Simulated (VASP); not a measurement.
```xyz
2
Lattice="1.3655 -2.3651 0.0000 1.3655 2.3651 0.0000 0.0000 0.0000 4.3062" Properties=species:S:1:pos:R:3 pbc="T T T"
Os     1.3655     0.7884     1.0766
Os     1.3655    -0.7884     3.2297
```

All values below come from PBEsol GGA, VASP's PBE PAW potentials (set 64) (plane waves; VASP). Numerical set-up: 480 eV cut-off, 18×18×10 Γ-centred mesh, first-order Methfessel-Paxton smearing of 0.10 eV, potentials Os.

Each row applies one change to this cell, which was relaxed at other settings and keeps the small stress of the first row; at a fixed cut-off the stress holds a Pulay part, so it need not integrate to ΔE exactly. Stress is in GPa, positive when the cell is compressed.

```tsv
change	ΔE (meV/atom)	σxx	σyy	σzz	largest shear component, with its sign (GPa)	largest force (eV/Å)
none	0.0	-0.60	-0.60	1.31	0.00	0.000
uniaxial strain of +0.5 % along x with the ions relaxed	1.1	-4.47	-1.77	0.00	0.00	0.000
uniaxial strain of -0.5 % along x with the ions relaxed	0.6	3.49	0.60	2.63	0.00	0.000
uniaxial strain of +1.0 % along x with the ions relaxed	3.8	-8.14	-2.91	-1.31	0.00	0.000
uniaxial strain of -1.0 % along x with the ions relaxed	…	…	…	…	…	…
uniaxial strain of +1.5 % along x with the ions relaxed	8.1	-11.61	-4.01	-2.60	0.00	0.001
uniaxial strain of -1.5 % along x with the ions relaxed	…	…	…	…	…	…
uniaxial strain of +2.0 % along x with the ions relaxed	13.9	-14.91	-5.09	-3.87	0.00	0.001
uniaxial strain of -2.0 % along x with the ions relaxed	13.9	17.11	4.40	6.70	0.00	0.001
uniaxial strain of +2.5 % along x with the ions relaxed	21.0	-18.05	-6.13	-5.10	0.00	0.002
uniaxial strain of -2.5 % along x with the ions relaxed	22.4	22.14	5.71	8.10	0.00	0.001
```

**Question.** Complete the blanks.

**Answer.** 
- uniaxial strain of -1.0 % along x with the ions relaxed, ΔE (meV/atom): 3.1
- uniaxial strain of -1.0 % along x with the ions relaxed, σxx: 7.80
- uniaxial strain of -1.0 % along x with the ions relaxed, σyy: 1.84
- uniaxial strain of -1.0 % along x with the ions relaxed, σzz: 3.96
- uniaxial strain of -1.0 % along x with the ions relaxed, largest shear component, with its sign (GPa): 0.00
- uniaxial strain of -1.0 % along x with the ions relaxed, largest force (eV/Å): 0.000
- uniaxial strain of -1.5 % along x with the ions relaxed, ΔE (meV/atom): 7.5
- uniaxial strain of -1.5 % along x with the ions relaxed, σxx: 12.34
- uniaxial strain of -1.5 % along x with the ions relaxed, σyy: 3.10
- uniaxial strain of -1.5 % along x with the ions relaxed, σzz: 5.32
- uniaxial strain of -1.5 % along x with the ions relaxed, largest shear component, with its sign (GPa): 0.00
- uniaxial strain of -1.5 % along x with the ions relaxed, largest force (eV/Å): 0.000

Failed runs are left out, and for metals the shear rows, which the mesh's noise covers.

The compound is Os in the hcp structure.
